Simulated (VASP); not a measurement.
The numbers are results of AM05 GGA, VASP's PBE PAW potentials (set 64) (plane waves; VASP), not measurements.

The input files of a VASP run:

File KPOINTS:
```
Automatic mesh
0
Gamma
6 6 3
0 0 0
```

File POSCAR:
```
Mg3Sb2
1
    2.2601848985    -3.9147552364     0.0000000000
    2.2601848985     3.9147552364     0.0000000000
    0.0000000000     0.0000000000     7.1010841727
Mg Sb
3 2
Direct
  0.0000000000   1.0000000000   0.0000000000
  0.3333330000   0.6666670000   0.6332482853
  0.6666670000   0.3333330000   0.3667517147
  0.3333330000   0.6666670000   0.2236956423
  0.6666670000   0.3333330000   0.7763043577
```

**INCAR**
```
LMAXMIX  =  4   ! l cut-off of mixed one-centre charges
NSW  =  30   ! most ionic steps
GGA  =  AM   ! AM05
SYSTEM  =  Mg3Sb2
LASPH  =  .TRUE.
ENCUT  =  520   ! plane-wave cut-off (eV)
NELM  =  100
LREAL  =  .FALSE.   ! projection in real space or not
EDIFFG  =  -0.01   ! ionic stop
LWAVE  =  .FALSE.
EDIFF  =  1E-7   ! SCF stop (eV)
LCHARG  =  .FALSE.
ALGO  =  Normal   ! blocked Davidson
IBRION  =  2
SIGMA  =  0.05
PREC  =  Accurate
ISMEAR  =  0   ! Gaussian
ISIF  =  4   ! ions and shape, fixed volume
```

POTCAR, in this order: Mg Sb (PBE.64 set). Program: vasp_std.

Output

**OUTCAR**
```
 ion  position               nearest neighbor table
   1  0.000  0.000  0.000-   4 3.06   5 3.06   5 3.06   4 3.06   5 3.06   4 3.06
   2  0.333  0.667  0.633-   5 2.80   5 2.80   5 2.80   4 2.91   3 3.22   3 3.22   3 3.22
   3  0.667  0.333  0.367-   4 2.80   4 2.80   4 2.80   5 2.91   2 3.22   2 3.22   2 3.22
   4  0.333  0.667  0.224-   3 2.80   3 2.80   3 2.80   2 2.91   1 3.06   1 3.06   1 3.06
   5  0.667  0.333  0.776-   2 2.80   2 2.80   2 2.80   3 2.91   1 3.06   1 3.06   1 3.06
  LATTYP: Found a hexagonal cell.
 ALAT       =     4.5203699336
 C/A-ratio  =     1.5709077525
 Subroutine PRICEL returns:
 Original cell was already a primitive cell.
 Subroutine GETGRP returns: Found 12 space group operations
The static configuration has the point symmetry D_3d.
The dynamic configuration has the point symmetry D_3d.
 Subroutine INISYM returns: Found 12 space group operations
 Subroutine IBZKPT returns following result:
 Found     17 irreducible k-points:

 Following reciprocal coordinates:
            Coordinates               Weight
  0.000000  0.000000  0.000000      1.000000
  0.166667 -0.000000  0.000000      6.000000
  0.333333  0.000000  0.000000      6.000000
  0.500000  0.000000  0.000000      3.000000
  0.166667  0.166667  0.000000      6.000000
...
```

File OSZICAR:
```
       N       E                     dE             d eps       ncg     rms          rms(c)
DAV:   1     0.511670566171E+02    0.51167E+02   -0.52833E+03   408   0.101E+03
DAV:   2    -0.114922633238E+02   -0.62659E+02   -0.58448E+02   512   0.138E+02
DAV:   3    -0.156282570699E+02   -0.41360E+01   -0.38870E+01   516   0.385E+01
DAV:   4    -0.156970877659E+02   -0.68831E-01   -0.68744E-01   500   0.549E+00
DAV:   5    -0.156981137579E+02   -0.10260E-02   -0.10259E-02   492   0.818E-01    0.420E+00
DAV:   6    -0.151995214365E+02    0.49859E+00   -0.63838E-01   464   0.375E+00    0.259E+00
DAV:   7    -0.150829975680E+02    0.11652E+00   -0.45367E-01   488   0.328E+00    0.101E+00
DAV:   8    -0.150814553495E+02    0.15422E-02   -0.21667E-02   468   0.951E-01    0.505E-02
DAV:   9    -0.150814495320E+02    0.58175E-05   -0.70234E-04   488   0.199E-01    0.375E-02
DAV:  10    -0.150815392884E+02   -0.89756E-04   -0.12977E-04   452   0.741E-02    0.126E-02
DAV:  11    -0.150815711563E+02   -0.31868E-04   -0.49452E-05   428   0.423E-02    0.760E-03
DAV:  12    -0.150815725394E+02   -0.13831E-05   -0.77865E-06   508   0.157E-02    0.270E-03
DAV:  13    -0.150815734150E+02   -0.87560E-06   -0.17273E-06   428   0.815E-03    0.357E-04
DAV:  14    -0.150815734381E+02   -0.23097E-07   -0.69593E-08   376   0.171E-03
   1 F= -.15081573E+02 E0= -.15081520E+02  d E =-.150816E+02
       N       E                     dE             d eps       ncg     rms          rms(c)
DAV:   1    -0.150819398666E+02   -0.36645E-03   -0.58986E-03   436   0.510E-01    0.158E-02
DAV:   2    -0.150819467641E+02   -0.68976E-05   -0.28994E-04   476   0.113E-01    0.785E-03
DAV:   3    -0.150819418738E+02    0.48903E-05   -0.16373E-05   484   0.267E-02    0.283E-03
DAV:   4    -0.150819417412E+02    0.13259E-06   -0.28465E-06   484   0.109E-02    0.132E-03
DAV:   5    -0.150819416039E+02    0.13734E-06   -0.33135E-07   480   0.339E-03    0.311E-04
DAV:   6    -0.150819415948E+02    0.91032E-08   -0.17411E-08   260   0.928E-04
   2 F= -.15081942E+02 E0= -.15081889E+02  d E =-.368157E-03
       N       E                     dE             d eps       ncg     rms          rms(c)
DAV:   1    -0.150822443937E+02   -0.30279E-03   -0.25962E-02   440   0.107E+00    0.330E-02
DAV:   2    -0.150822752233E+02   -0.30830E-04   -0.12763E-03   476   0.236E-01    0.164E-02
DAV:   3    -0.150822544224E+02    0.20801E-04   -0.71718E-05   492   0.559E-02    0.595E-03
DAV:   4    -0.150822540130E+02    0.40947E-06   -0.12476E-05   460   0.228E-02    0.279E-03
DAV:   5    -0.150822535731E+02    0.43987E-06   -0.14779E-06   496   0.715E-03    0.661E-04
DAV:   6    -0.150822535613E+02    0.11812E-07   -0.78127E-08   260   0.197E-03
   3 F= -.15082254E+02 E0= -.15082203E+02  d E =-.680123E-03
       N       E                     dE             d eps       ncg     rms          rms(c)
DAV:   1    -0.150823430390E+02   -0.89466E-04   -0.14009E-03   444   0.228E-01    0.151E-02
DAV:   2    -0.150823338382E+02    0.92008E-05   -0.39501E-05   492   0.434E-02    0.860E-03
DAV:   3    -0.150823281479E+02    0.56904E-05   -0.13798E-05   492   0.199E-02    0.122E-03
DAV:   4    -0.150823281775E+02   -0.29574E-07   -0.96010E-07   460   0.632E-03
   4 F= -.15082328E+02 E0= -.15082273E+02  d E =-.746162E-04
       N       E                     dE             d eps       ncg     rms          rms(c)
DAV:   1    -0.150823448534E+02   -0.16706E-04   -0.51950E-04   444   0.139E-01    0.923E-03
DAV:   2    -0.150823414677E+02    0.33857E-05   -0.14492E-05   492   0.263E-02    0.523E-03
DAV:   3    -0.150823393522E+02    0.21155E-05   -0.50610E-06   492   0.121E-02    0.742E-04
DAV:   4    -0.150823393595E+02   -0.73085E-08   -0.35320E-07   380   0.385E-03
   5 F= -.15082339E+02 E0= -.15082281E+02  d E =-.857982E-04
```

**OUTCAR**
```
------------------------ aborting loop because EDIFF is reached ----------------------------------------
  FORCE on cell =-STRESS in cart. coord.  units (eV):
  Direction    XX          YY          ZZ          XY          YZ          ZX
  --------------------------------------------------------------------------------------
  Total        1.1089122      1.1089123      1.1370154      0.0000000      0.0000000      0.0000000
  in kB       14.1385385     14.1385398     14.4968517      0.0000000      0.0000000      0.0000000
  external PRESSURE =      14.2579767 kB  Pullay stress =       0.0000000 kB
  volume of cell :      125.66
      direct lattice vectors                 reciprocal lattice vectors
     2.259836129 -3.914151171  0.000000000     0.221254981 -0.127741617 -0.000000000
     2.259836129  3.914151171 -0.000000000     0.221254981  0.127741617  0.000000000
     0.000000000 -0.000000000  7.103276180     0.000000000  0.000000000  0.140780110
 POSITION                                       TOTAL-FORCE (eV/Angst)
 -----------------------------------------------------------------------------------
      0.00000     -0.00000      7.10328         0.000000     -0.000000      0.000000
      2.25984      1.30472      4.49319         0.000000      0.000000     -0.005598
      2.25984     -1.30472      2.61009         0.000000     -0.000000      0.005598
      2.25984      1.30472      1.57826        -0.000000      0.000000      0.003217
      2.25984     -1.30472      5.52501        -0.000000     -0.000000     -0.003217
 -----------------------------------------------------------------------------------
    total drift:                               -0.000000     -0.000000      0.000000
  FREE ENERGIE OF THE ION-ELECTRON SYSTEM (eV)
  ---------------------------------------------------
  free  energy   TOTEN  =       -15.0823393595 eV

  energy  without entropy=      -15.0822234750  energy(sigma->0) =      -15.08228142

 reached required accuracy - stopping structural energy minimisation
```
(Selected blocks of OUTCAR.)

File CONTCAR:
```
Mg3Sb2
   1.00000000000000
     2.2598361292387441   -3.9141511710827572    0.0000000000000000
     2.2598361292387441    3.9141511710827572   -0.0000000000000000
     0.0000000000000000   -0.0000000000000000    7.1032761797554569
  Mg              Sb
     3     2
Direct
     0.0000000000000000    0.0000000000000000    1.0000000000000000
     0.3333330000000032    0.6666669999999968    0.6325518127374945
     0.6666669999999968    0.3333330000000032    0.3674481872625055
     0.3333330000000032    0.6666669999999968    0.2221879737565620
     0.6666669999999968    0.3333330000000032    0.7778120262434380
```

The compound is Mg3Sb2 in the a-la2o3 structure. This cell is one point of a volume scan, at 0.97 of the reference volume. Symmetry was kept, so distortions that lower it aren't found.
